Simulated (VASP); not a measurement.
Output of a VASP run:

### OUTCAR
```
 ion  position               nearest neighbor table
   1  0.750  0.750  0.750-   3 2.44   3 2.44   3 2.44   3 2.44   4 2.44   4 2.44   4 2.44   4 2.44
                             2 2.81   2 2.81   2 2.81   2 2.81   2 2.81   2 2.81
   2  0.250  0.250  0.250-   4 2.44   4 2.44   4 2.44   3 2.44   4 2.44   3 2.44   3 2.44   3 2.44
                             1 2.81   1 2.81   1 2.81   1 2.81   1 2.81   1 2.81
   3  0.500  0.500  0.500-   2 2.44   2 2.44   2 2.44   1 2.44   2 2.44   1 2.44   1 2.44   1 2.44
                             4 2.81   4 2.81   4 2.81   4 2.81   4 2.81   4 2.81
   4  0.000  0.000  0.000-   1 2.44   1 2.44   1 2.44   1 2.44   2 2.44   2 2.44   2 2.44   2 2.44
                             3 2.81   3 2.81   3 2.81   3 2.81   3 2.81   3 2.81
  LATTYP: Found a face centered cubic cell.
 ALAT       =     5.6277358328
 Subroutine PRICEL returns:
 Original cell was already a primitive cell.
 Subroutine GETGRP returns: Found 48 space group operations
The static configuration has the point symmetry O_h .
The dynamic configuration has the point symmetry O_h .
The overall configuration has the point symmetry O_h .
 Subroutine INISYM returns: Found 48 space group operations
 Subroutine IBZKPT returns following result:
 Found     56 irreducible k-points:

 Following reciprocal coordinates:
            Coordinates               Weight
  0.000000  0.000000  0.000000      1.000000
  0.090909  0.000000  0.000000      8.000000
  0.181818  0.000000  0.000000      8.000000
  0.272727  0.000000  0.000000      8.000000
  0.363636  0.000000  0.000000      8.000000
  0.454545  0.000000  0.000000      8.000000
  0.090909  0.090909  0.000000      6.000000
  0.181818  0.090909  0.000000     24.000000
  0.272727  0.090909  0.000000     24.000000
  0.363636  0.090909  0.000000     24.000000
  0.454545  0.090909  0.000000     24.000000
 -0.454545  0.090909  0.000000     24.000000
 -0.363636  0.090909  0.000000     24.000000
 -0.272727  0.090909  0.000000     24.000000
 -0.181818  0.090909  0.000000     24.000000
 -0.090909  0.090909  0.000000     12.000000
  0.181818  0.181818  0.000000      6.000000
  0.272727  0.181818  0.000000     24.000000
  0.363636  0.181818  0.000000     24.000000
  0.454545  0.181818  0.000000     24.000000
 -0.454545  0.181818  0.000000     24.000000
 -0.363636  0.181818  0.000000     24.000000
 -0.272727  0.181818  0.000000     24.000000
 -0.181818  0.181818  0.000000     12.000000
  0.272727  0.272727  0.000000      6.000000
  0.363636  0.272727  0.000000     24.000000
  0.454545  0.272727  0.000000     24.000000
 -0.454545  0.272727  0.000000     24.000000
 -0.363636  0.272727  0.000000     24.000000
 -0.272727  0.272727  0.000000     12.000000
  0.363636  0.363636  0.000000      6.000000
  0.454545  0.363636  0.000000     24.000000
 -0.454545  0.363636  0.000000     24.000000
 -0.363636  0.363636  0.000000     12.000000
  0.454545  0.454545  0.000000      6.000000
 -0.454545  0.454545  0.000000     12.000000
  0.272727  0.181818  0.090909     24.000000
  0.363636  0.181818  0.090909     48.000000
  0.454545  0.181818  0.090909     48.000000
 -0.454545  0.181818  0.090909     48.000000
   k-points           NKPTS =     56   k-points in BZ     NKDIM =     56   number of bands    NBANDS=     21
   number of dos      NEDOS =    601   number of ions     NIONS =      4
   total plane-waves  NPLWV =  21952
   dimension x,y,z NGX =    28 NGY =   28 NGZ =   28
   dimension x,y,z NGXF=    56 NGYF=   56 NGZF=   56
   ions per type =               3   1
   PREC   = accura    normal or accurate (medium, high low for compatibility)
   ISTART =      0    job   : 0-new  1-cont  2-samecut
   ICHARG =      2    charge: 1-file 2-atom 10-const
   ISPIN  =      2    spin polarized calculation?
   LNONCOLLINEAR =      F non collinear calculations
   LSORBIT =      F    spin-orbit coupling
   INIWAV =      1    electr: 0-lowe 1-rand  2-diag
   ENCUT  =  400.0 eV  29.40 Ry    5.42 a.u.   6.49  6.49  6.49*2*pi/ulx,y,z
   NELM   =    100;   NELMIN=  2; NELMDL= -5     # of ELM steps
   EDIFF  = 0.1E-06   stopping-criterion for ELM
   LREAL  =      F    real-space projection
...
```

**OSZICAR**
```
       N       E                     dE             d eps       ncg     rms          rms(c)
DAV:   1     0.148403663035E+03    0.14840E+03   -0.10501E+04  4704   0.135E+03
DAV:   2    -0.485540266577E+02   -0.19696E+03   -0.18643E+03  4704   0.320E+02
DAV:   3    -0.585064968805E+02   -0.99525E+01   -0.93024E+01  5319   0.943E+01
DAV:   4    -0.588464000913E+02   -0.33990E+00   -0.33635E+00  5966   0.155E+01
DAV:   5    -0.588573900337E+02   -0.10990E-01   -0.10993E-01  5845   0.241E+00    0.241E+01
DAV:   6    -0.541699226742E+02    0.46875E+01   -0.62437E+01  5926   0.123E+02    0.174E+01
DAV:   7    -0.526466889193E+02    0.15232E+01   -0.92903E+00  5867   0.573E+01    0.941E+00
DAV:   8    -0.528317676473E+02   -0.18508E+00   -0.15001E+00  6792   0.275E+01    0.675E+00
DAV:   9    -0.527258662173E+02    0.10590E+00   -0.65034E-01  6887   0.229E+01    0.345E+00
DAV:  10    -0.526898094494E+02    0.36057E-01   -0.10551E-01  6923   0.722E+00    0.950E-01
DAV:  11    -0.526920423215E+02   -0.22329E-02   -0.24431E-02  6395   0.231E+00    0.385E-01
DAV:  12    -0.526922273425E+02   -0.18502E-03   -0.12489E-03  5339   0.389E-01    0.236E-01
DAV:  13    -0.526923517614E+02   -0.12442E-03   -0.43642E-04  7050   0.407E-01    0.842E-02
DAV:  14    -0.526923807180E+02   -0.28957E-04   -0.85410E-05  6372   0.107E-01    0.228E-02
DAV:  15    -0.526923842883E+02   -0.35703E-05   -0.13547E-05  5665   0.487E-02    0.101E-02
DAV:  16    -0.526923873244E+02   -0.30361E-05   -0.22263E-06  5723   0.188E-02    0.693E-03
DAV:  17    -0.526923888100E+02   -0.14856E-05   -0.69848E-07  6412   0.195E-02    0.184E-03
DAV:  18    -0.526923885728E+02    0.23714E-06   -0.11814E-07  3257   0.477E-03    0.100E-03
DAV:  19    -0.526923886855E+02   -0.11266E-06   -0.36070E-08  2857   0.204E-03    0.496E-04
DAV:  20    -0.526923886571E+02    0.28346E-07   -0.87961E-09  2742   0.151E-03
   1 F= -.52692389E+02 E0= -.52692389E+02  d E =0.000000E+00  mag=     6.5296
       N       E                     dE             ncg
       N       E                     dE             ncg
```

OUTCAR:
```
------------------------ aborting loop because EDIFF is reached ----------------------------------------
  FORCE on cell =-STRESS in cart. coord.  units (eV):
  Direction    XX          YY          ZZ          XY          YZ          ZX
  --------------------------------------------------------------------------------------
  Total       -0.3561522     -0.3561522     -0.3561522      0.0000000      0.0000000     -0.0000000
  in kB      -12.8057510    -12.8057510    -12.8057510      0.0000000      0.0000000     -0.0000000
  external PRESSURE =     -12.8057510 kB  Pullay stress =       0.0000000 kB
  volume of cell :       44.56
      direct lattice vectors                 reciprocal lattice vectors
     0.000000000  2.813867916  2.813867916    -0.177691354  0.177691354  0.177691354
     2.813867916  0.000000000  2.813867916     0.177691354 -0.177691354  0.177691354
     2.813867916  2.813867916  0.000000000     0.177691354  0.177691354 -0.177691354
 POSITION                                       TOTAL-FORCE (eV/Angst)
 -----------------------------------------------------------------------------------
      4.22080      4.22080      4.22080         0.000000     -0.000000      0.000000
      1.40693      1.40693      1.40693        -0.000000      0.000000     -0.000000
      2.81387      2.81387      2.81387         0.000000     -0.000000     -0.000000
      0.00000      0.00000      0.00000         0.000000     -0.000000     -0.000000
 -----------------------------------------------------------------------------------
    total drift:                                0.000000      0.000000      0.000000
  FREE ENERGIE OF THE ION-ELECTRON SYSTEM (eV)
  ---------------------------------------------------
  free  energy   TOTEN  =       -52.6923886571 eV

  energy  without entropy=      -52.6923886571  energy(sigma->0) =      -52.69238866

 total charge

# of ion       s       p       d       tot
------------------------------------------
    1        0.454   0.606   6.383   7.443
    2        0.454   0.606   6.383   7.443
    3        0.476   0.584   6.261   7.322
    4        0.699   0.909   0.000   1.608
--------------------------------------------------
tot          2.083   2.706  19.027  23.816

 magnetization (x)

# of ion       s       p       d       tot
------------------------------------------
    1        0.003  -0.044   2.135   2.093
    2        0.003  -0.044   2.135   2.093
    3       -0.009  -0.051   2.668   2.608
    4       -0.000  -0.067   0.000  -0.067
--------------------------------------------------
tot         -0.004  -0.205   6.937   6.727
```
(Selected blocks of OUTCAR.)

### POSCAR
```
Fe3Si
1
    0.0000000000     2.8138679164     2.8138679164
    2.8138679164     0.0000000000     2.8138679164
    2.8138679164     2.8138679164     0.0000000000
Fe Si
3 1
Direct
  0.7500000000   0.7500000000   0.7500000000
  0.2500000000   0.2500000000   0.2500000000
  0.5000000000   0.5000000000   0.5000000000
  0.0000000000   0.0000000000   0.0000000000
```

**Question.** Reconstruct the remaining input files.

**Answer.** This is not unique; one that fits is the input of the run itself, r2SCAN meta-GGA, plane waves, VASP's PBE PAW potentials (set 64).

INCAR:
```
! general
SYSTEM   =  Fe3Si
PREC     =  Accurate
ENCUT    =  400
LREAL    =  F   ! projection in real space or not
LASPH    =  T

! electronic loop
EDIFF    =  1E-7
NELM     =  100
ALGO     =  Normal   ! blocked Davidson
LMAXMIX  =  4
LMIXTAU  =  T

! smearing
ISMEAR   =  -5

! functional
METAGGA  =  R2SCAN

! spin
ISPIN    =  2   ! spin-polarised

! ions
ISIF     =  2

! output
LWAVE    =  F
LCHARG   =  F
LORBIT   =  11   ! lm-projected
NEDOS    =  601
```

**KPOINTS**
```
Regular mesh
0
G
 11 11 11
0 0 0
```

### KPOINTS_OPT
```
k-points along high-symmetry lines
10
Line-mode
Reciprocal
  0.000000   0.000000   0.000000 ! GAMMA
  0.500000   0.000000   0.500000 ! X

  0.500000   0.000000   0.500000 ! X
  0.625000   0.250000   0.625000 ! U

  0.375000   0.375000   0.750000 ! K
  0.000000   0.000000   0.000000 ! GAMMA

  0.000000   0.000000   0.000000 ! GAMMA
  0.500000   0.500000   0.500000 ! L

  0.500000   0.500000   0.500000 ! L
  0.500000   0.250000   0.750000 ! W

  0.500000   0.250000   0.750000 ! W
  0.500000   0.000000   0.500000 ! X
```

POTCAR, in this order: Fe Si (PBE.64 set). Program: vasp_std. The INCAR's line for the spin-polarised start is left out here.

The run has a spin-polarised start. For a metal the tetrahedron method with Blöchl corrections gives inexact stress and forces.

The structure comes from a computed database's Fe3Si entry (Fm-3m); how it stands against other phases isn't given here. This run holds the cell fixed.
